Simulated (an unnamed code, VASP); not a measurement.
## MoSe2: VASP beside the unnamed code

Wanted: the spread between two codes on one cell, functional and k mesh. The cell is generated by rule, not measured, and may not be a known phase. Of the first pair: The structure shown is the start of the unnamed-code relaxation below; VASP solves that cell, so the two are compared at the walk's first step.

Calculated with the unnamed code; plane waves, with VASP 6.6.1 beside it; PBE with D3(BJ).

### Step 1. Starting point

The structure is trigonal, space group R3m (No. 160). The conventional cell has a = 3.235 Å, b = 3.235 Å, c = 19.400 Å, α = 90.00°, β = 90.00°, γ = 120.00°. Se has 3 Mo at 2.51 Å nearest. Nearest to Se lie 3 Mo at 2.51 Å. Mo has 6 Se at 2.51 Å nearest. Farther neighbours and most contacts between anions are not listed.

As a file:

```cif
data_structure
_symmetry_space_group_name_H-M 'P 1'
_symmetry_Int_Tables_number 1
_cell_length_a 3.2350
_cell_length_b 3.2350
_cell_length_c 19.4000
_cell_angle_alpha 90.000
_cell_angle_beta 90.000
_cell_angle_gamma 120.000
_cell_volume 175.83
loop_
_atom_site_label
_atom_site_type_symbol
_atom_site_fract_x
_atom_site_fract_y
_atom_site_fract_z
_atom_site_occupancy
Se1 Se 0.33333 0.66667 0.00000 1
Se2 Se 0.33333 0.66667 0.17216 1
Se3 Se 0.00000 0.00000 0.33333 1
Se4 Se 0.00000 0.00000 0.50550 1
Se5 Se 0.66667 0.33333 0.66667 1
Se6 Se 0.66667 0.33333 0.83883 1
Mo7 Mo 0.00000 0.00000 0.08608 1
Mo8 Mo 0.66667 0.33333 0.41942 1
Mo9 Mo 0.33333 0.66667 0.75275 1
```

### Step 2. The unnamed code: relaxation, PBE with D3(BJ)

The unnamed code runs on its default PAW (the set named soft_2) files.

The two programs are compared at the cell with which this relaxation starts, whose forces are those of its first step.

File input.yaml:

```yaml
crystal:
  lattice:
    - [3.235, 0.0, 0.0]
    - [-1.6175, 2.8015921812, 0.0]
    - [0.0, 0.0, 19.4]
  atoms:
    - { symbol: Se, position: [0.3333333333, 0.6666666667, 0.0] }
    - { symbol: Mo, position: [0.0, 0.0, 0.0860824742] }
    - { symbol: Se, position: [0.3333333333, 0.6666666667, 0.1721649485] }
    - { symbol: Se, position: [0.0, 0.0, 0.3333333333] }
    - { symbol: Mo, position: [0.6666666667, 0.3333333333, 0.4194158076] }
    - { symbol: Se, position: [0.0, 0.0, 0.5054982818] }
    - { symbol: Se, position: [0.6666666667, 0.3333333333, 0.6666666667] }
    - { symbol: Mo, position: [0.3333333333, 0.6666666667, 0.7527491409] }
    - { symbol: Se, position: [0.6666666667, 0.3333333333, 0.8388316151] }
kpoints:
  mp_grid: { grid: [8, 8, 2] }
scf:
  occupations: { method: fixed }
  max_iter: 120
hamiltonian:
  xc: pbe
  dispersion: d3bj
output: {}
relax:
  f_tol: 0.01
  max_steps: 40
  cell: { fix: [a, b, angles] }
```

Command:

```sh
$ dft run input.yaml --threads 4 --pin off --max-ram 10240MiB --backend cpu --events-out ev --progress --plain --runs-dir out
```

Numbers of over 12 decimals in the logs are rounded to 6 here.

What it wrote:

```text
Engine: dft, x86_64-unknown-linux-gnu
Pseudopotentials: kind: paw
Pseudopotential: Se, paw, valence charge 16, recommended cutoff 420 eV (normal), Se.paw
Pseudopotential: Mo, paw, valence charge 14, recommended cutoff 420 eV (normal), Mo.paw
Functional definition: PBE
  parameter kappa = 0.804
  parameter beta = 0.066725
  exchange = pbe_x(kappa = kappa, mu = beta*pi^2/3)
  correlation = pbe_c(beta = beta)
Crystal: 9 atoms, lattice volume = 175.825 Å³
Basis set: ecut = 420 eV, 3473 PW (Γ), exchange–correlation on 48×48×270 points (8 copies of the dense FFT grid, shifted against one another)
Bands: 83, of which v1, the nominal top of the filled ones, is band 69 counted from 1 (68 counted from 0)
Symmetry: 18 space group operations
Space group: R3m (ITA 160), of the structure as read, at distance tolerance 5.6e-5 Å
k-points: 20 of 128 (time reversal used)
Non-local potential: Se, projectors of the file, l = 0: 2, l = 1: 2, l = 2: 3, l = 3: 1
Non-local potential: Mo, projectors of the file, l = 0: 3, l = 1: 2, l = 2: 2, l = 3: 1
PAW form: soft (Blöchl's): semilocal exchange-correlation on the pseudo side does not see the compensation charge
PAW one-centre angular grid: Se, 590 points (default); XC on 64 Gauss nodes
PAW one-centre angular grid: Mo, 590 points (default); XC on 64 Gauss nodes
Initial density: superposition of atomic densities (neutral atoms: chi_scale 0, normalization atom), corrected by the library's trained network
Initial wavefunctions: pseudopotential atomic-orbital guess
Functional: x = pbe(κ = 0.804, μ = 0.219515), c = pbe(β = 0.066725)
SCF iter   1: F=—  HF=-47692.656352 eV  |F-HF|=—  |Δ(HF+E_count)|=         —  Δρ=5.16e-3  dr2=1.74e-2  ethr=1.77e-3  ⟨swp⟩=4.8  Hψ=4774  notcnv=0  defer=202
preconditioner: auto → Resta (q_TF=auto, 2.620 Å⁻¹)  ε∞=6.8  [insulator: Δε(μ)=0.990 eV  Ē_g=8.553 eV  n_scr=70 (ndim 8)  ℏωp=20.6 eV  f_vac=0.037  ε∞_Penn≈6.8]
SCF iter   2: F=—  HF=-47692.669406 eV  |F-HF|=—  |Δ(HF+E_count)|=   1.31e-2  Δρ=2.94e-3  dr2=4.84e-3  ethr=1.26e-5  ⟨swp⟩=2.0  Hψ=2427  notcnv=0  defer=233
SCF iter   3: F=—  HF=-47692.674036 eV  |F-HF|=—  |Δ(HF+E_count)|=   4.63e-3  Δρ=1.44e-3  dr2=1.39e-3  ethr=3.51e-6  ⟨swp⟩=2.0  Hψ=1977  notcnv=0  defer=233
SCF iter   4: F=—  HF=-47692.675572 eV  |F-HF|=—  |Δ(HF+E_count)|=   1.54e-3  Δρ=1.08e-4  dr2=2.21e-5  ethr=1.01e-6  ⟨swp⟩=2.0  Hψ=2135  notcnv=0  defer=234
SCF iter   5: F=—  HF=-47692.675475 eV  |F-HF|=—  |Δ(HF+E_count)|=   9.71e-5  Δρ=3.54e-5  dr2=4.27e-6  ethr=1.60e-8  ⟨swp⟩=2.0  Hψ=2869  notcnv=0  defer=111
SCF iter   6: F=—  HF=-47692.675477 eV  |F-HF|=—  |Δ(HF+E_count)|=   2.47e-6  Δρ=1.49e-5  dr2=7.64e-7  ethr=3.09e-9  ⟨swp⟩=2.0  Hψ=2869  notcnv=0  defer=111
SCF iter   7: F=—  HF=-47692.675478 eV  |F-HF|=—  |Δ(HF+E_count)|=   5.25e-7  Δρ=6.70e-6  dr2=1.29e-7  ethr=5.53e-10  ⟨swp⟩=2.0  Hψ=2869  notcnv=0  defer=111
SCF iter   8: F=-47692.675478 eV  HF=-47692.675478 eV  |F-HF|=1.21e-8  |Δ(HF+E_count)|=   1.24e-7  Δρ=1.72e-6  dr2=9.43e-9  ethr=7.25e-11  ⟨swp⟩=4.0  Hψ=5761  notcnv=0
SCF 1 converged in 8 iterations: F = -47692.675478 eV  dr2 = 9.43e-9
  greatest PAW one-centre occupation: 1.000 electrons in one spin orbital (limit 2), on the Se atom at site 8 (counted from 0), in its partial waves of l = 2
relax step   1: F+E_penalty+E_count = -47692.67547787 eV  Δ(F+E_penalty+E_count) = +0.000e0 eV  max|allowed force component| = 3.748e-1 eV/Å  Δτ_max = 0.0000 Å  P = +3.587 GPa  Ω = 175.825 Å³  fix = [a, b, alpha, beta, gamma]  reactions: a +4.202, b +4.202 GPa  (8 SCF iters, dr2 threshold 1.00e-7 eV, accepted)
[...]
relax step   3: F+E_penalty+E_count = -47692.70241652 eV  Δ(F+E_penalty+E_count) = -2.694e-2 eV  max|allowed force component| = 1.728e-2 eV/Å  Δτ_max = 0.0378 Å  P = +2.093 GPa  Ω = 173.970 Å³  energy of the carried Pulay correction = +2.687e-4 eV  fix = [a, b, alpha, beta, gamma]  reactions: a +3.250, b +3.250 GPa  (11 SCF iters, accepted)
[...]
relax step   4: F+E_penalty+E_count = -47692.70258566 eV  Δ(F+E_penalty+E_count) = -1.691e-4 eV  max|allowed force component| = 4.244e-3 eV/Å  Δτ_max = 0.0016 Å  P = +2.202 GPa  Ω = 173.708 Å³  energy of the carried Pulay correction = +3.069e-4 eV  fix = [a, b, alpha, beta, gamma]  reactions: a +3.319, b +3.319 GPa  (5 SCF iters, dr2 threshold 1.24e-7 eV, accepted)
[...]
relax step   5: F+E_penalty+E_count = -47692.70226915 eV  Δ(F+E_penalty+E_count) = +3.165e-4 eV  max|allowed force component| = 4.254e-3 eV/Å  Δτ_max = 0.0000 Å  P = +2.202 GPa  Ω = 173.708 Å³  fix = [a, b, alpha, beta, gamma]  reactions: a +3.319, b +3.319 GPa  stress off target by 3.12e-2 GPa on what of the cell is left free  SCF on the basis re-selected at this cell (its energy is not comparable with the rows above)  (6 SCF iters)
basis re-selected at this cell: Δ(F+E_penalty+E_count) = +3.165e-4 eV, ΔP = +0.000 GPa vs the last step (what re-selecting the basis moved, of the pressure what is left beyond the Pulay correction that the steps carried, after the strain that the cell walked since its last selection, with what the two solves' SCF thresholds leave and, on support functions, any second-order correction that the steps lacked; it is no m [...]
SCF converged after 6 iterations
Free energy (F): -47692.702269 eV
Harris-Foulkes:  -47692.702269 eV  (|F-HF|=4.37e-11)
Internal energy: -47692.702269 eV  (E = F + TS)
E sigma→0 (E₀):  -47692.702269 eV
Fermi energy:    13.169294 eV
--- Per-component energies (eV) ---
  E_band       = -2335.992788
  E_kinetic    = 2045.339113
  E_local      = -16967.970125  (includes V_loc(G=0)·N_el)
  E_nonlocal   = -3143.631246
  E_hartree    = 8066.892359
  E_xc         = -1181.692138
  E_vxc        = -1284.316795  (∫ρ·V_xc dr)
  E_paw        = -21072.356560  (= ΣΔE_a)
  E_vpaw       = 880.805457  (= ΣTr[D̂ρ^β])
  E_aug_tail   = -0.003494  (compensation charges beyond the density's cutoff)
  E_ewald      = -15434.867568
  E_disp       = -4.412610  (pairwise vdW)
  E_smearing   = -0.000000  (= −TS)
  E_closure    = 0.000000  (closes the sum)
  Σ components = -47692.702269   (vs F -47692.702269, Δ=0.00e0)
--- Forces (eV/Å), atoms counted from 1 ---
  atom   1  Se     0.00000000     0.00000000     0.00425398
  atom   2  Mo     0.00000000    -0.00000000    -0.00396546
  atom   3  Se    -0.00000000     0.00000000    -0.00028737
  atom   4  Se     0.00000000     0.00000000     0.00425398
  atom   5  Mo     0.00000000    -0.00000000    -0.00396546
  atom   6  Se    -0.00000000     0.00000000    -0.00028737
  atom   7  Se     0.00000000     0.00000000     0.00425398
  atom   8  Mo    -0.00000000    -0.00000000    -0.00396546
  atom   9  Se    -0.00000000     0.00000000    -0.00028737
  max |Σ_I F_I| component: 3.42e-6 eV/Å
--- Stress (GPa, compression-positive) ---
        3.319322       0.000000       0.000000
        0.000000       3.319322       0.000000
       -0.000000       0.000000      -0.031194
  P = ⅓ Tr σ = 2.2025 GPa (22.025 kbar)
--- Relaxed structure (4 steps of the walk, 3 accepted, 1 SCFs on fresh bases) ---
  F+E_penalty+E_count = -47692.70226915 eV   max|allowed force component| = 4.254e-3 eV/Å   (the final SCF, on the basis selected at the relaxed cell)
  cell:  # Å, volume = 173.7083 Å³
    - [3.235000, 0, 0]
    - [-1.617500, 2.801592, 0]
    - [0, 0, 19.166440]
  atoms:
    - { symbol: Se, position: [0.333333, 0.666667, -0.00199497] }
    - { symbol: Mo, position: [0, 0, 0.086047] }
    - { symbol: Se, position: [0.333333, 0.666667, 0.174196] }
    - { symbol: Se, position: [0, 0, 0.331338] }
    - { symbol: Mo, position: [0.666667, 0.333333, 0.419380] }
    - { symbol: Se, position: [0, 0, 0.507529] }
    - { symbol: Se, position: [0.666667, 0.333333, 0.664672] }
    - { symbol: Mo, position: [0.333333, 0.666667, 0.752713] }
    - { symbol: Se, position: [0.666667, 0.333333, 0.840863] }
```

It took 9.4 s on 4 threads of AMD EPYC 9R45 (Zen 5), shared host; peak memory 0.77 GiB.

The column dr2 measures how far the density is from self-consistency, as an energy; F and HF (Harris–Foulkes) agree once it is small.

### Step 3. VASP: single point, PBE with D3(BJ), start cell, pair 1

The same cell, functional and mesh now go to VASP, with its own data sets.

Lines of VASP's logs that name or quote its potential files are left out.

File INCAR:

```
SYSTEM = MoSe2
PREC = Accurate
ENCUT = 400
EDIFF = 1E-06
NELM = 120
ISMEAR = 0
SIGMA = 0.01
LREAL = .FALSE.
ALGO = Normal
GGA = PE
IVDW = 12
NBANDS = 48
LASPH = .TRUE.
LORBIT = 11
LWAVE = .FALSE.
LCHARG = .FALSE.
ISIF = 2
GGA_COMPAT = .FALSE.
EFERMI = MIDGAP
KPAR = 2
```

File POSCAR:

```
MoSe2
1.0
    3.2350000000      0.0000000000      0.0000000000
   -1.6175000000      2.8015920000      0.0000000000
    0.0000000000      0.0000000000     19.4000000000
Se Mo
6 3
Direct
    0.3333333333      0.6666666667      0.0000000000
    0.3333333333      0.6666666667      0.1721649485
    0.0000000000      0.0000000000      0.3333333505
    0.0000000000      0.0000000000      0.5054982990
    0.6666666667      0.3333333333      0.6666666495
    0.6666666667      0.3333333333      0.8388315979
    0.0000000000      0.0000000000      0.0860824742
    0.6666666667      0.3333333333      0.4194158247
    0.3333333333      0.6666666667      0.7527491237
```

File KPOINTS:

```
Automatic mesh
0
Gamma
8 8 2
0 0 0
```

Potentials, in the order of the species: Se and Mo_sv (PBE family, release 64).

Command:

```sh
$ mpirun -np 2 vasp_std
```

What it wrote:

```text
[banner, memory and clock lines left out]
running    2 mpi-ranks, on    1 nodes
 distrk:  each k-point on    1 cores,    2 groups
 distr:  one band on    1 cores,    1 groups

 POSCAR found type information on POSCAR SeMo
 POSCAR found :  2 types and       9 ions
 LDA part: xc-table for (Slater+PW92), standard interpolation
 POSCAR, INCAR and KPOINTS ok, starting setup
 FFT: planning ... GRIDC
 FFT: planning ... GRID_SOFT
 FFT: planning ... GRID
 WAVECAR not read
 entering main loop
       N       E                     dE             d eps       ncg     rms          rms(c)
DAV:   1     0.599755079596E+03    0.59976E+03   -0.37698E+04  2208   0.124E+03
DAV:   2    -0.264332128251E+02   -0.62619E+03   -0.60514E+03  2328   0.348E+02
DAV:   3    -0.614244512349E+02   -0.34991E+02   -0.34402E+02  2376   0.719E+01
DAV:   4    -0.622950642095E+02   -0.87061E+00   -0.86456E+00  2392   0.105E+01
DAV:   5    -0.623130392902E+02   -0.17975E-01   -0.17943E-01  2400   0.140E+00    0.327E+01
DAV:   6    -0.605023718354E+02    0.18107E+01   -0.16810E+01  2160   0.188E+01    0.969E+00
DAV:   7    -0.601981295016E+02    0.30424E+00   -0.10558E+01  2120   0.138E+01    0.865E+00
DAV:   8    -0.595626954794E+02    0.63543E+00   -0.22438E+00  2288   0.677E+00    0.214E+00
DAV:   9    -0.595748893873E+02   -0.12194E-01   -0.20192E-01  2336   0.177E+00    0.133E+00
DAV:  10    -0.595663740971E+02    0.85153E-02   -0.41253E-02  2296   0.106E+00    0.189E-01
DAV:  11    -0.595669278820E+02   -0.55378E-03   -0.24765E-03  2424   0.208E-01    0.114E-01
DAV:  12    -0.595668211172E+02    0.10676E-03   -0.47929E-04  2384   0.109E-01    0.221E-02
DAV:  13    -0.595668437023E+02   -0.22585E-04   -0.82988E-05  2256   0.391E-02    0.127E-02
DAV:  14    -0.595668464245E+02   -0.27221E-05   -0.67292E-06  2208   0.981E-03    0.343E-03
DAV:  15    -0.595668466776E+02   -0.25318E-06   -0.13789E-06  1608   0.551E-03
   1 F= -.63924193E+02 E0= -.63924193E+02  d E =0.000000E+00
```

Hardware: 2 MPI ranks of Intel Xeon at 2.60GHz (Ice Lake), shared host.

OUTCAR, selected parts (step 3):

```text
ion  position               nearest neighbor table
   1  0.333  0.667  0.000-   7 2.51   7 2.51   7 2.51
   2  0.333  0.667  0.172-   7 2.51   7 2.51   7 2.51
   3  0.000  0.000  0.333-   8 2.51   8 2.51   8 2.51
   4  0.000  0.000  0.505-   8 2.51   8 2.51   8 2.51
   5  0.667  0.333  0.667-   9 2.51   9 2.51   9 2.51
   6  0.667  0.333  0.839-   9 2.51   9 2.51   9 2.51
   7  0.000  0.000  0.086-   1 2.51   2 2.51   1 2.51   1 2.51   2 2.51   2 2.51
   8  0.667  0.333  0.419-   3 2.51   4 2.51   3 2.51   3 2.51   4 2.51   4 2.51
   9  0.333  0.667  0.753-   5 2.51   6 2.51   5 2.51   6 2.51   5 2.51   6 2.51

  LATTYP: Found a hexagonal cell.
 ALAT       =     3.2350000000
 C/A-ratio  =     5.9969088099

 Subroutine GETGRP returns: Found  6 space group operations
 (whereof  6 operations were pure point group operations)

The static configuration has the point symmetry C_3v.

 Found     20 irreducible k-points:

   k-points           NKPTS =     20   k-points in BZ     NKDIM =     20   number of bands    NBANDS=     48

   dimension x,y,z NGX =    24 NGY =   24 NGZ =  128
   dimension x,y,z NGXF=    48 NGYF=   48 NGZF=  256

   ENCUT  =  400.0 eV  29.40 Ry    5.42 a.u.   5.28  5.28 31.64*2*pi/ulx,y,z

   NELECT =      78.0000    total number of electrons

 k-points in reciprocal lattice and weights: Automatic mesh
   0.00000000  0.00000000  0.00000000       0.008
   0.12500000 -0.00000000  0.00000000       0.047
   0.25000000 -0.00000000  0.00000000       0.047
   0.37500000 -0.00000000  0.00000000       0.047
   0.50000000 -0.00000000  0.00000000       0.023
   0.12500000  0.12500000  0.00000000       0.047
   0.25000000  0.12500000  0.00000000       0.094
   0.37500000  0.12500000  0.00000000       0.094
   0.25000000  0.25000000  0.00000000       0.047
[...]
0.25000000  0.25000000  0.50000000       0.047
   0.37500000  0.25000000  0.50000000       0.047

 average (electrostatic) potential at core
       1 -51.6999       2 -51.7021       3 -51.6999       4 -51.7023       5 -51.7000
       6 -51.7022       7 -75.0378       8 -75.0378       9 -75.0378

 E-fermi :   7.2384

 k-point     1 :       0.0000    0.0000    0.0000
  band No.  band energies     occupation
    ...
     35       5.3674      2.00000
     36       5.5215      2.00000
     37       5.8865      2.00000
     38       6.6540      2.00000
     39       6.6540      2.00000
     40       9.4220      0.00000
     41       9.4221      0.00000
     42       9.5026      0.00000
     43       9.5026      0.00000
     44       9.5026      0.00000
    ...

 k-point     2 :       0.1250   -0.0000    0.0000
  band No.  band energies     occupation
    ...
     35       5.3182      2.00000
     36       5.5730      2.00000
     37       6.1528      2.00000
     38       6.3871      2.00000
     39       6.3893      2.00000
     40       8.8288      0.00000
     41       8.9508      0.00000
     42       8.9840      0.00000
     43       9.1424      0.00000
     44       9.1618      0.00000
    ...

 k-point     3 :       0.2500   -0.0000    0.0000
  band No.  band energies     occupation
    ...
     35       5.1457      2.00000
     36       5.3722      2.00000
     37       5.5236      2.00000
     38       5.5989      2.00000
     39       5.6411      2.00000
     40       7.9608      0.00000
     41       8.4722      0.00000
     42       8.5434      0.00000
     43       8.7003      0.00000
     44       8.8685      0.00000
    ...

 Edisp (eV)   -4.35735

  Total       4.57117     4.57117     2.66367     0.00000     0.00000    -0.00000
  in kB      41.65406    41.65406    24.27228     0.00000     0.00000    -0.00000
  external pressure =       35.86 kB  Pullay stress =        0.00 kB

  energy-cutoff  :      400.00
  volume of cell :      175.83
      direct lattice vectors                 reciprocal lattice vectors
     3.235000000  0.000000000  0.000000000     0.309119011  0.178469956  0.000000000
    -1.617500000  2.801592000  0.000000000     0.000000000  0.356939911  0.000000000
     0.000000000  0.000000000 19.400000000     0.000000000  0.000000000  0.051546392

 POSITION                                       TOTAL-FORCE (eV/Angst)
 -----------------------------------------------------------------------------------
     -0.00000      1.86773      0.00000         0.000000      0.000000     -0.393891
     -0.00000      1.86773      3.34000         0.000000      0.000000      0.417256
      0.00000      0.00000      6.46667        -0.000000      0.000000     -0.393891
      0.00000      0.00000      9.80667        -0.000000      0.000000      0.417256
      1.61750      0.93386     12.93333         0.000000      0.000000     -0.393891
      1.61750      0.93386     16.27333        -0.000000      0.000000      0.417256
      0.00000      0.00000      1.67000         0.000000     -0.000000     -0.023365
      1.61750      0.93386      8.13667        -0.000000     -0.000000     -0.023365
     -0.00000      1.86773     14.60333        -0.000000     -0.000000     -0.023365
 -----------------------------------------------------------------------------------
    total drift:                                0.000000     -0.000008      0.000452

  FREE ENERGIE OF THE ION-ELECTRON SYSTEM (eV)
  ---------------------------------------------------
  free  energy   TOTEN  =       -63.9241931591 eV

  energy  without entropy=      -63.9241931591  energy(sigma->0) =      -63.92419316

 total charge
# of ion       s       p       d       tot
------------------------------------------
    1        1.481   2.346   0.070   3.896
    2        1.481   2.345   0.070   3.897
    3        1.481   2.346   0.070   3.896
    4        1.481   2.345   0.070   3.897
    5        1.481   2.346   0.070   3.896
    6        1.481   2.345   0.070   3.897
    7        2.281   6.200   4.001  12.482
    8        2.281   6.200   4.001  12.482
    9        2.281   6.200   4.001  12.482
--------------------------------------------------
tot         15.731  32.672  12.422  60.825

[... 3 further parts left out ...]
```

This run has no spin polarisation, so a moment on Mo, if there is one, isn't seen.

[end of part 1 of 2]

[Lines on the potential files, build, host, timing and source positions are cut from VASP's logs without a mark.]

[Logs are printed without paths, hosts, clocks, repeated set-up lines and the standing remarks that a program may print on its own settings, such as how far it seeks lower states.]

[Hosts, paths, dates, database ids (printed as entryN), source tags and the programs' standing remarks are cut or masked in the printed files.]

[VASP runs that did not converge can be left out without a line of their own.]
